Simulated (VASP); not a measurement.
Method: PBEsol GGA, VASP's PBE PAW potentials (set 64) (plane waves; VASP).

The input files of a VASP run:

**POSCAR**
```
BN
1.0
  2.5446631133   0.0000000000   0.0000000000
 -1.2723315566   2.2037426962   0.0000000000
  0.0000000000   0.0000000000   4.2032806445
B N
2 2
direct
  0.3333330000   0.6666670000   0.0001598160
  0.6666670000   0.3333330000   0.5001598160
  0.3333330000   0.6666670000   0.3748401840
  0.6666670000   0.3333330000   0.8748401840
```

INCAR:
```
! general
SYSTEM = BN
PREC   = Accurate
ENCUT  = 520
LREAL  = .FALSE.
LASPH  = .TRUE.   ! aspherical one-centre terms

! electronic loop
EDIFF  = 1E-6   ! SCF stop (eV)
NELM   = 100   ! most electronic steps
ALGO   = Normal   ! blocked Davidson

! smearing
ISMEAR = 0
SIGMA  = 0.05

! functional
GGA    = PS   ! PBEsol

! ions
IBRION = 2
NSW    = 60   ! most ionic steps
ISIF   = 3   ! ions, shape and volume
EDIFFG = -0.02

! output
LWAVE  = .FALSE.
LCHARG = .FALSE.
```

### KPOINTS
```
Automatic mesh
0
Gamma
9 9 5
0 0 0
```

POTCAR, in this order: B N (PBE.64 set). Program: vasp_std.

Problem. Estimate the energy per atom (σ→0), volume per atom, band gap (on the k-mesh).

Solution. 
```
Item                              Result
------------------------  --------------
energy per atom (σ→0)     -9.156 eV/atom
band gap (on the k-mesh)         4.95 eV
volume per atom             5.88 Å³/atom
```

File OSZICAR:
```
...
   2 F= -.36625776E+02 E0= -.36625776E+02  d E =-.478346E-04
       N       E                     dE             d eps       ncg     rms          rms(c)
DAV:   1    -0.366259688931E+02   -0.19166E-03   -0.47433E-03   980   0.713E-01    0.584E-02
DAV:   2    -0.366258983576E+02    0.70536E-04   -0.12837E-04  1084   0.114E-01    0.262E-02
DAV:   3    -0.366258835925E+02    0.14765E-04   -0.31924E-05  1060   0.509E-02    0.791E-03
DAV:   4    -0.366258817562E+02    0.18363E-05   -0.46469E-06  1064   0.204E-02    0.303E-03
DAV:   5    -0.366258815258E+02    0.23037E-06   -0.79638E-07   532   0.859E-03
   3 F= -.36625882E+02 E0= -.36625882E+02  d E =-.152885E-03
```

The structure was generated: BN was put into the wurtzite type (P6_3mc), which need not be its known phase. This run relaxes it. Symmetry was kept, so distortions that lower it aren't found. The start is the result of an earlier pass.
